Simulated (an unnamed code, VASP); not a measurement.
# HC10 (zigzag C ribbon N=10 H edges): VASP beside the unnamed code, part 3 of 3

One calculation is typed for both programs; each brings its own data sets. How far apart do they land? Of the first pair: The structure shown is the start of the unnamed-code relaxation below; VASP solves that cell, so the two are compared at the walk's first step.

VASP 6.6.1 and the unnamed code.

So far. Step 4 (Differences): The forces differ by 6.1 meV/Å r.m.s., which is 1.5 % of the r.m.s. force of 0.420 eV/Å (both taken over all components). Moments aren't recorded for both runs of this pair, so they may hold unlike magnetic states. Step 5 (unnamed code: relaxation, PBE): This is the run of step 2 again, met here at its other cell.

## 6. VASP: single point, PBE, cell relaxed in part, pair 2

Level of this step: PBE, spin-polarised from an antiferromagnetic start; plane waves and PAW (H, C) (VASP).

The same cell, functional, mesh and smearing now go to VASP, with its own data sets.

Input file INCAR:

```
SYSTEM = HC10
PREC = Accurate
ENCUT = 600
EDIFF = 1E-06
NELM = 200
ISMEAR = -1
SIGMA = 0.05
LREAL = .FALSE.
ALGO = Normal
GGA = PE
NBANDS = 74
ISPIN = 2
MAGMOM = -0 0 0.06 -0.01 0.01 -0 0 -0 0 -0.01 0.01 -0.06 -0.02 0.03 -0.01 0.01 -0 0 -0.01 0.01 -0.03 0.02
LORBIT = 11
LWAVE = .FALSE.
LCHARG = .FALSE.
ISIF = 2
LASPH = .TRUE.
GGA_COMPAT = .FALSE.
KPAR = 4
```

Input file POSCAR:

```
HC10
1.0
   29.0200000000      0.0000000000      0.0000000000
    0.0000000000      7.0000000000      0.0000000000
    0.0000000000      0.0000000000      2.4646983730
H C
2 20
Direct
    0.1191847296      0.5000000000      0.0000000000
    0.8808153343      0.5000000000      0.0000000000
    0.1568184499      0.5000000000      0.0000000000
    0.2543626529      0.5000000000      0.0000000000
    0.3036294869      0.5000000000      0.0000000000
    0.4017768378      0.5000000000      0.0000000000
    0.4509220407      0.5000000000      0.0000000000
    0.5490779275      0.5000000000      0.0000000000
    0.5982231342      0.5000000000      0.0000000000
    0.6963705031      0.5000000000      0.0000000000
    0.7456373470      0.5000000000      0.0000000000
    0.8431815917      0.5000000000      0.0000000000
    0.1803069302      0.5000000000      0.5000000000
    0.2299950050      0.5000000000      0.5000000000
    0.3281018192      0.5000000000      0.5000000000
    0.3772764363      0.5000000000      0.5000000000
    0.4754310625      0.5000000000      0.5000000000
    0.5245689037      0.5000000000      0.5000000000
    0.6227235405      0.5000000000      0.5000000000
    0.6718981631      0.5000000000      0.5000000000
    0.7700050066      0.5000000000      0.5000000000
    0.8196930974      0.5000000000      0.5000000000
```

Input file KPOINTS:

```
Automatic mesh
0
Gamma
1 1 33
0 0 0
```

PAW data sets: H and C (PBE family, release 64).

The run is started by

```console
$ mpirun -np 4 vasp_std
```

Log:

```text
[banner, memory and clock lines left out]
running    4 mpi-ranks, on    1 nodes
[...]
[... a notice as in an earlier step ...]

 LDA part: xc-table for (Slater+PW92), standard interpolation
 POSCAR, INCAR and KPOINTS ok, starting setup
[...]
entering main loop
       N       E                     dE             d eps       ncg     rms          rms(c)
DAV:   1     0.567151165065E+03    0.56715E+03   -0.35878E+04  5032   0.101E+03
DAV:   2    -0.122783283879E+03   -0.68993E+03   -0.63759E+03  6972   0.231E+02
DAV:   3    -0.202740064681E+03   -0.79957E+02   -0.79035E+02  6430   0.773E+01
DAV:   4    -0.204787654531E+03   -0.20476E+01   -0.20408E+01  6880   0.148E+01
[...]
DAV:  24    -0.190865448791E+03   -0.11187E-04   -0.48523E-07  4720   0.190E-03    0.757E-04
DAV:  25    -0.190865456954E+03   -0.81622E-05   -0.67888E-07  4744   0.207E-03    0.502E-04
DAV:  26    -0.190865457141E+03   -0.18761E-06   -0.47133E-08  4688   0.737E-04
   1 F= -.19086546E+03 E0= -.19086416E+03  d E =-.260116E-02  mag=    -0.0000
```

OUTCAR, selected parts (step 6):

```text
  Total        0.1504193      0.0808943      0.2110799      0.0000000      0.0000000      0.0000000
  in kB        0.4813433      0.2588627      0.6754578      0.0000000      0.0000000      0.0000000
  external PRESSURE =       0.4718879 kB  Pullay stress =       0.0000000 kB

 POSITION                                       TOTAL-FORCE (eV/Angst)
 -----------------------------------------------------------------------------------
      3.45874      3.50000      0.00000        -0.012983     -0.000000      0.000000
     25.56126      3.50000      0.00000         0.012983     -0.000000      0.000000
      4.55087      3.50000      0.00000        -0.027964     -0.000000     -0.000000
      7.38160      3.50000      0.00000         0.000951      0.000000      0.000000
      8.81133      3.50000      0.00000        -0.000777      0.000000      0.000000
     11.65956      3.50000      0.00000         0.000332     -0.000000      0.000000
     13.08576      3.50000      0.00000        -0.000370     -0.000000      0.000000
     15.93424      3.50000      0.00000         0.000370     -0.000000     -0.000000
     17.36044      3.50000      0.00000        -0.000332     -0.000000     -0.000000
     20.20867      3.50000      0.00000         0.000777     -0.000000     -0.000000
     21.63840      3.50000      0.00000        -0.000951     -0.000000      0.000000
     24.46913      3.50000      0.00000         0.027964     -0.000000      0.000000
      5.23251      3.50000      1.23235         0.004249     -0.000000      0.000000
      6.67446      3.50000      1.23235        -0.002675     -0.000000      0.000000
[...]
-----------------------------------------------------------------------------------
    total drift:                                0.000286      0.000000     -0.000000

  FREE ENERGIE OF THE ION-ELECTRON SYSTEM (eV)
  ---------------------------------------------------
  free  energy   TOTEN  =      -190.8654571413 eV

  energy  without entropy=     -190.8628559799  energy(sigma->0) =     -190.86415656

 magnetization (x)
# of ion       s       p       d       tot
------------------------------------------
    1       -0.004   0.002   0.000  -0.002
    2        0.004  -0.002   0.000   0.002
    3        0.008   0.137   0.000   0.145
    4       -0.002  -0.017   0.000  -0.018
    5        0.001   0.018   0.000   0.019
    6       -0.001  -0.006   0.000  -0.007
    7        0.000   0.006   0.000   0.007
    8       -0.000  -0.006   0.000  -0.007
    9        0.001   0.006   0.000   0.007
   10       -0.001  -0.018   0.000  -0.019
   11        0.002   0.017   0.000   0.018
   12       -0.008  -0.137   0.000  -0.145
   13       -0.004  -0.033   0.000  -0.037
[...]
--------------------------------------------------
tot          0.000   0.000   0.000   0.000

[... 1 part as in an earlier step ...]

[... 2 further parts left out ...]
[key lines of the parts left out:]
E-fermi :  -0.8986
```

## 7. Side by side

What differs besides the data sets and the points named for the pairs above, as far as they apply: the cutoff is 420 eV in the unnamed code and 600 eV in VASP; the unnamed code's pressure holds a Pulay correction, VASP's none; site moments are counted in spheres of each program's own size. Total energies have different zeros and are not compared.

The two programs side by side:

| quantity | unnamed code | VASP | difference |
| --- | --- | --- | --- |
| pressure (GPa) | 0.04 | 0.05 | 0.00 |
| moment on C3 (μB) | 0.06 | 0.14 | -0.09 |
| moment on C12 (μB) | -0.06 | -0.14 | +0.09 |

The largest component of a force difference here is 27 meV/Å.

## 8. Results

- r.m.s. force difference (single point, PBE, start cell, pair 1): 1.5 % of the r.m.s. force
- difference in moment on C3 (single point, PBE, cell relaxed in part, pair 2): -0.089 μB

What this shows: The r.m.s. force difference is 1.5 % of the r.m.s. force (single point, PBE, start cell, pair 1), within the 3 % picked in this series as the mark of a large difference. Such differences can come from data sets, numerical settings and the points named under the comparisons, not from the functional's error against experiment.

[Lines on the potential files, build, host, timing and source positions are cut from VASP's logs without a mark.]

[Logs are printed without paths, hosts, clocks, repeated set-up lines and the standing remarks that a program may print on its own settings, such as how far it seeks lower states.]

[Hosts, paths, dates, database ids (printed as entryN), source tags and the programs' standing remarks are cut or masked in the printed files.]

[VASP runs that did not converge can be left out without a line of their own.]
